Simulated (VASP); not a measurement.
All values below come from PBE GGA, VASP's PBE PAW potentials (set 64) (plane waves; VASP 6.6.1).

Gaps are without spin-orbit coupling.

### Question
Order these relaxed crystals by band gap, smallest first: ZrO2, Fm-3m (225); BN, P6_3/mmc (194); LiH, Fm-3m (225); BAs, F-43m (216).

### Answer
BAs, F-43m (216) (1.20 eV), LiH, Fm-3m (225) (2.97 eV), ZrO2, Fm-3m (225) (3.31 eV), BN, P6_3/mmc (194) (4.47 eV)
